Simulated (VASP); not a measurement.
Method: PBE GGA, VASP's PBE PAW potentials (set 64) (plane waves; VASP).

A VASP calculation is set up with these files.

### INCAR
```
SYSTEM = Cu3Au
PREC = Accurate
ENCUT = 480
EDIFF = 1E-7
NELM = 100
ALGO = Normal
LREAL = .FALSE.
LASPH = .TRUE.
ISMEAR = 1
SIGMA = 0.1
GGA = PE
LMAXMIX = 6
LWAVE = .FALSE.
LCHARG = .FALSE.
ISIF = 2
```

KPOINTS:
```
Automatic
0
Gamma
  8 8 8
```

**POSCAR**
```
Cu3Au
1
    3.7774966858    -0.0000000000     0.0000000000
    0.0000000000     3.7774966858    -0.0000000000
   -0.0000000000     0.0000000000     3.7774966858
Cu Au
3 1
Direct
  0.0000000000   0.5000000000   0.5000000000
  0.5000000000   0.0000000000   0.5000000000
  0.5000000000   0.5000000000   0.0000000000
  0.0000000000   0.0000000000   0.0000000000
```

POTCAR, in this order: Cu Au (PBE.64 set). Program: vasp_std.

Output of the run:

File OSZICAR:
```
       N       E                     dE             d eps       ncg     rms          rms(c)
DAV:   1     0.349044355601E+03    0.34904E+03   -0.19796E+04  1860   0.258E+03
DAV:   2     0.168932807061E+02   -0.33215E+03   -0.32308E+03  1824   0.434E+02
DAV:   3    -0.160957509923E+02   -0.32989E+02   -0.31568E+02  2420   0.173E+02
DAV:   4    -0.171886937780E+02   -0.10929E+01   -0.10860E+01  2620   0.339E+01
DAV:   5    -0.171979400903E+02   -0.92463E-02   -0.92422E-02  2708   0.304E+00    0.152E+01
DAV:   6    -0.157625127712E+02    0.14354E+01   -0.27112E+01  2088   0.117E+02    0.749E+00
DAV:   7    -0.146077520759E+02    0.11548E+01   -0.70170E+00  2224   0.866E+01    0.473E+00
DAV:   8    -0.146062057787E+02    0.15463E-02   -0.47230E-01  2468   0.788E+00    0.322E+00
DAV:   9    -0.146146953411E+02   -0.84896E-02   -0.34603E-01  2796   0.141E+01    0.214E+00
DAV:  10    -0.145786358726E+02    0.36059E-01   -0.17432E-01  2950   0.114E+01    0.174E-01
DAV:  11    -0.145797643036E+02   -0.11284E-02   -0.16321E-02  2606   0.148E+00    0.239E-01
DAV:  12    -0.145795893655E+02    0.17494E-03   -0.35494E-04  2766   0.246E-01    0.975E-02
DAV:  13    -0.145795353351E+02    0.54030E-04   -0.23308E-04  2674   0.160E-01    0.222E-02
DAV:  14    -0.145795351185E+02    0.21655E-06   -0.18529E-05  2302   0.436E-02    0.120E-02
DAV:  15    -0.145795351636E+02   -0.45053E-07   -0.70016E-07  2028   0.119E-02
   1 F= -.14579535E+02 E0= -.14579291E+02  d E =-.732102E-03
```

OUTCAR:
```
------------------------ aborting loop because EDIFF is reached ----------------------------------------
  FORCE on cell =-STRESS in cart. coord.  units (eV):
  Direction    XX          YY          ZZ          XY          YZ          ZX
  --------------------------------------------------------------------------------------
  Total        0.2627297      0.2627297      0.2627297     -0.0000000     -0.0000000      0.0000000
  in kB        7.8092175      7.8092175      7.8092175     -0.0000000     -0.0000000      0.0000000
  external PRESSURE =       7.8092175 kB  Pullay stress =       0.0000000 kB
  volume of cell :       53.90
      direct lattice vectors                 reciprocal lattice vectors
     3.777496686  0.000000000  0.000000000     0.264725580  0.000000000  0.000000000
     0.000000000  3.777496686  0.000000000     0.000000000  0.264725580  0.000000000
     0.000000000  0.000000000  3.777496686     0.000000000  0.000000000  0.264725580
  FREE ENERGIE OF THE ION-ELECTRON SYSTEM (eV)
  ---------------------------------------------------
  free  energy   TOTEN  =       -14.5795351636 eV

  energy  without entropy=      -14.5788030613  energy(sigma->0) =      -14.57929113
```
(Selected blocks of OUTCAR.)

The compound is Cu3Au in the L1_2 structure. It was relaxed first.
